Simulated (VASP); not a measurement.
A convergence study with VASP on Mg₂Si (antifluorite): one setting is varied, all else stays as given below, so the limit is that of these other settings. ε∞ is the independent-particle value.

```xyz
3
Lattice="0.0000 3.1750 3.1750 3.1750 0.0000 3.1750 3.1750 3.1750 0.0000" Properties=species:S:1:pos:R:3 pbc="T T T"
Mg     1.5875     1.5875     1.5875
Mg     4.7625     4.7625     4.7625
Si     0.0000     0.0000     0.0000
```

These are PBEsol GGA, VASP's PBE PAW potentials (set 64) (plane waves; VASP) values. The Γ-centred mesh is too coarse for a converged ε∞ and makes it far too high, so only the trend with NBANDS is meaningful, not the absolute values. The tightest run used: 550 eV cut-off, 5×5×5 Γ-centred mesh, Gaussian smearing of 0.050 eV, potentials Mg Si.

Question: The settings run are NBANDS = 5; NBANDS = 6; NBANDS = 8; NBANDS = 12; NBANDS = 20; NBANDS = 36; NBANDS = 68; NBANDS = 132. From which on does the mean ε∞ stay within 0.1  of the tightest run?

Answer: From NBANDS = 12 on: it is off by 0.04 there and by no more than 0.1 in any finer run, while NBANDS = 8 is off by 0.32.
```tsv
setting	mean ε∞	bands	difference judged ()
NBANDS = 5	21.53	5	4.89
NBANDS = 6	24.45	6	1.97
NBANDS = 8	26.10	8	0.32
NBANDS = 12	26.38	12	0.04
NBANDS = 20	26.40	20	0.02
NBANDS = 36	26.40	36	0.01
NBANDS = 68	26.41	68	0.01
NBANDS = 132	26.42	132	0.00
```

Left out are rungs that failed or repeat a setting and relaxations that didn't move; long series are thinned to 24 rows.

The compound is Mg2Si in the antifluorite structure. The cell was not relaxed at this level.
